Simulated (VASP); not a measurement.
OSZICAR of a VASP run on VN (rock salt):

File OSZICAR:
```
       N       E                     dE             d eps       ncg     rms          rms(c)
DAV:   1     0.134864773315E+03    0.13486E+03   -0.94012E+03  2184   0.140E+03
DAV:   2    -0.170943587389E+02   -0.15196E+03   -0.14743E+03  2387   0.396E+02
DAV:   3    -0.245114967433E+02   -0.74171E+01   -0.73153E+01  2406   0.880E+01
DAV:   4    -0.246299165564E+02   -0.11842E+00   -0.11812E+00  2539   0.104E+01
DAV:   5    -0.246311971769E+02   -0.12806E-02   -0.12803E-02  2420   0.105E+00    0.262E+01
DAV:   6    -0.206758748120E+02    0.39553E+01   -0.35219E+01  2744   0.716E+01    0.110E+01
DAV:   7    -0.194063285315E+02    0.12695E+01   -0.10728E+01  2577   0.390E+01    0.842E+00
DAV:   8    -0.192240803400E+02    0.18225E+00   -0.82063E-01  2347   0.129E+01    0.148E+00
DAV:   9    -0.192190327985E+02    0.50475E-02   -0.29962E-02  2294   0.203E+00    0.467E-01
DAV:  10    -0.192166123087E+02    0.24205E-02   -0.48821E-03  2991   0.984E-01    0.332E-01
DAV:  11    -0.192161118068E+02    0.50050E-03   -0.47109E-03  2204   0.958E-01    0.188E-01
DAV:  12    -0.192160079075E+02    0.10390E-03   -0.22362E-04  2184   0.223E-01    0.955E-02
DAV:  13    -0.192159759005E+02    0.32007E-04   -0.11582E-04  2254   0.146E-01    0.112E-02
DAV:  14    -0.192159758533E+02    0.47256E-07   -0.20380E-06  1616   0.159E-02
   1 F= -.19215976E+02 E0= -.19216359E+02  d E =0.115049E-02
```

Task: Which electronic solver shows in the log?

Result: It is blocked Davidson (ALGO = Normal, or the opening steps of other solvers). The INCAR had ALGO = Normal.

Task: How was spin treated?

Result: Without spin polarisation: there is no mag entry.

Task: Can the final energy be trusted as converged?

Result: Self-consistency was reached. It stopped with EDIFF = 1E-6, NELM = 100 (PBE GGA, plane waves, VASP's PBE PAW potentials (set 64)).

The compound is VN in the rock salt structure, which distorts at low temperature. The cell was not relaxed at this level and is well stretched (a = 4.223 Å, pressure about -21 GPa), so the energy is not that of the equilibrium crystal. The run is one of a series of settings (ENCUT = 450 against the base run), some of them coarse on purpose. The run is not spin-polarised, so no magnetic state was tried. VASP warned that the highest band is occupied, so more bands are needed.
